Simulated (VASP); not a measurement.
Given:

```cif
data_CaGaSi
_chemical_formula_sum 'Ca1 Ga1 Si1'
_space_group_name_H-M_alt 'P-6m2'
_space_group_IT_number 187
_space_group_name_Hall 'P -6 2'
_cell_length_a 4.09951
_cell_length_b 4.09951
_cell_length_c 4.28783
_cell_angle_alpha 90.000
_cell_angle_beta 90.000
_cell_angle_gamma 120.000
loop_
_atom_site_label
_atom_site_type_symbol
_atom_site_symmetry_multiplicity
_atom_site_Wyckoff_symbol
_atom_site_fract_x
_atom_site_fract_y
_atom_site_fract_z
_atom_site_occupancy
Ca1 Ca 1 e 0.66667 0.33333 0.00000 1
Ga1 Ga 1 b 0.00000 0.00000 0.50000 1
Si1 Si 1 d 0.33333 0.66667 0.50000 1
```

All values below come from PBEsol GGA, VASP's PBE PAW potentials (set 64) (plane waves; VASP). Numerical set-up: 480 eV cut-off, 8×8×8 Γ-centred mesh, first-order Methfessel-Paxton smearing of 0.10 eV, potentials Ca_sv Ga_d Si.

Each relaxation starts from this cell; other phases were not tried.

Q: The cell is relaxed at 1 GPa. What happens?

A: The volume per atom goes from 20.80 to 20.53 Å³ (-1.3 %), and the cell becomes a = b = 4.087 Å, c = 4.257 Å, α = β = 90.00°, γ = 120.00°, space group P-6m2.

Q: The cell is relaxed at 20 GPa. What happens?

A: The volume per atom goes from 20.80 to 16.71 Å³ (-19.7 %), and the cell becomes a = b = 3.9227 Å, c = 3.7611 Å, α = β = 90.00°, γ = 120.00°, space group P-6m2.

Failed runs are left out, and for metals the shear rows, which the mesh's noise covers.

The structure comes from a computed database's CaGaSi entry (P-6m2); how it stands against other phases isn't given here. The electron count is odd and the run is not spin-polarised, which forces a metal.
